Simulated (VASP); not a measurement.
These are r2SCAN meta-GGA, VASP's PBE PAW potentials (set 64) (plane waves; VASP 6.6.1) values and carry that method's errors.

VASP ran on this input.

INCAR:
```
SYSTEM  =  PtSe2
PREC  =  Accurate; ENCUT  =  480; LREAL  =  .False.
LASPH  =  .True.
EDIFF  =  1E-6; NELM  =  100; ALGO  =  Normal
LMAXMIX  =  6; LMIXTAU  =  .True.
ISMEAR  =  1; SIGMA  =  0.1
METAGGA  =  R2SCAN
IBRION  =  2; NSW  =  60; ISIF  =  3
EDIFFG  =  -0.02
LWAVE  =  .False.; LCHARG  =  .False.
```

### POSCAR
```
PtSe2
1
    3.7681246310    -0.0000000000     0.0000000000
   -1.8840623155     3.2632919064     0.0000000000
    0.0000000000    -0.0000000000     4.8795128888
Pt Se
1 2
Direct
  0.0000000000   0.0000000000   1.0000000000
  0.3333330000   0.6666670000   0.2570281518
  0.6666670000   0.3333330000   0.7429718482
```

File KPOINTS:
```
K-points
0
gamma
  9 9 6
```

POTCAR, in this order: Pt Se (PBE.64 set). Program: vasp_std.

Energy and stress use the plane-wave basis of the starting cell.

Q: Predict the energy per atom (σ→0), volume per atom.

A: 
energy per atom (σ→0): -27.165 eV/atom
volume per atom: 22.99 Å^3/atom

File OSZICAR:
```
...
DAV:   2    -0.814939010399E+02    0.10045E-02   -0.37874E-03  2119   0.550E-01    0.972E-02
DAV:   3    -0.814938789344E+02    0.22105E-04   -0.51733E-04  2154   0.182E-01    0.471E-02
DAV:   4    -0.814938472558E+02    0.31679E-04   -0.20341E-04  2280   0.113E-01    0.333E-02
DAV:   5    -0.814938487203E+02   -0.14645E-05   -0.21312E-05  1944   0.405E-02    0.127E-02
DAV:   6    -0.814938534085E+02   -0.46883E-05   -0.24090E-05  1937   0.396E-02    0.400E-03
DAV:   7    -0.814938593408E+02   -0.59323E-05   -0.48864E-06  1902   0.209E-02    0.162E-03
DAV:   8    -0.814938596320E+02   -0.29119E-06   -0.42497E-07  1070   0.680E-03
  13 F= -.81493860E+02 E0= -.81493921E+02  d E =-.907472E-03
```

The compound is PtSe2 in the 1T layered structure. This run relaxes it. Symmetry was kept, so distortions that lower it aren't found.
